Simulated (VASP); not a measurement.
Elastic constants (GPa) of a crystal from PBEsol GGA, VASP's PBE PAW potentials (set 64) (VASP 6.6.1):

```csv
,xx,yy,zz,yz,xz,xy
xx,211.4,65.0,89.6,0.0,0.0,0.0
yy,65.0,211.4,89.6,0.0,0.0,0.0
zz,89.6,89.6,182.3,0.0,0.0,0.0
yz,0.0,0.0,0.0,122.2,0.0,0.0
xz,0.0,0.0,0.0,0.0,122.2,0.0
xy,0.0,0.0,0.0,0.0,0.0,43.2
```

Finite-difference elastic constants of metals are sensitive to mesh and smearing; shear constants can be off by tens of GPa.

**Question.** Work out the Voigt, Reuss and Hill moduli, Young's modulus and Poisson's ratio.

**Answer.** All eigenvalues are positive (smallest 43.2 GPa), so the crystal is stable. K_V = (C11+C22+C33+2(C12+C13+C23))/9 = (605.1 + 2×244.2)/9 = 121.5 GPa; G_V = (605.1 − 244.2 + 3×287.6)/15 = 81.6 GPa. From the compliances, K_R = 121.5 GPa and G_R = 67.2 GPa. Hill: K = 121.5 GPa, G = 74.4 GPa, E = 9KG/(3K+G) = 185.4 GPa, ν = (3K−2G)/(2(3K+G)) = 0.246. K/G = 1.63, below Pugh's 1.75; universal anisotropy A^U = 1.07.

**Question.** With a density of 3.95 g/cm³, what are the mean sound speeds?

**Answer.** v_l = √((K+4G/3)/ρ) = 7.48 km/s and v_t = √(G/ρ) = 4.34 km/s. The crystal is TiAl (L1_0), tetragonal.

The compound is TiAl in the L1_0 structure. The tensor's x and y axes lie along the edges of the primitive two-atom tetragonal cell, which are the diagonals of the square base of the usual face-centred L1_0 cell; C11, C12 and C66 differ between the two settings. It was relaxed first. The electron count is odd and the run is not spin-polarised, which forces a metal.
